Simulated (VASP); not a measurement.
Elastic constants (GPa) of a crystal from PBE GGA, VASP's PBE PAW potentials (set 64) run with VASP:

|  | xx | yy | zz | yz | xz | xy |
|---|---|---|---|---|---|---|
| xx | 17.5 | 11.7 | 11.7 | 0.0 | 0.0 | 0.0 |
| yy | 11.7 | 17.5 | 11.7 | 0.0 | 0.0 | 0.0 |
| zz | 11.7 | 11.7 | 17.5 | 0.0 | 0.0 | 0.0 |
| yz | 0.0 | 0.0 | 0.0 | 11.8 | 0.0 | 0.0 |
| xz | 0.0 | 0.0 | 0.0 | 0.0 | 11.8 | 0.0 |
| xy | 0.0 | 0.0 | 0.0 | 0.0 | 0.0 | 11.8 |

Finite-difference elastic constants of metals are sensitive to mesh and smearing; shear constants can be off by tens of GPa. Only one mesh (13×13×13) and one smearing width (0.1 eV) were run here, so the small difference C11 − C12, and all that depends on it, is uncertain.

Task: Work out the Voigt, Reuss and Hill moduli, Young's modulus and Poisson's ratio.

Result: All eigenvalues are positive (smallest 5.8 GPa), so the crystal is elastically stable at these values (this says nothing of other phases or of phonons). K_V = (C11+C22+C33+2(C12+C13+C23))/9 = (52.5 + 2×35.1)/9 = 13.6 GPa; G_V = (52.5 − 35.1 + 3×35.4)/15 = 8.2 GPa. From the compliances, K_R = 13.6 GPa and G_R = 5.3 GPa. Hill: K = 13.6 GPa, G = 6.8 GPa, E = 9KG/(3K+G) = 17.4 GPa, ν = (3K−2G)/(2(3K+G)) = 0.287. K/G = 2.0, above Pugh's 1.75; universal anisotropy A^U = 2.74.

Task: With a density of 0.57 g/cm³, what are the mean sound speeds?

Result: v_l = √((K+4G/3)/ρ) = 6.29 km/s and v_t = √(G/ρ) = 3.44 km/s. The crystal is Li (bcc), cubic.

The crystal is elemental Li in the bcc structure. It was relaxed first, which changed the volume by -5 %.
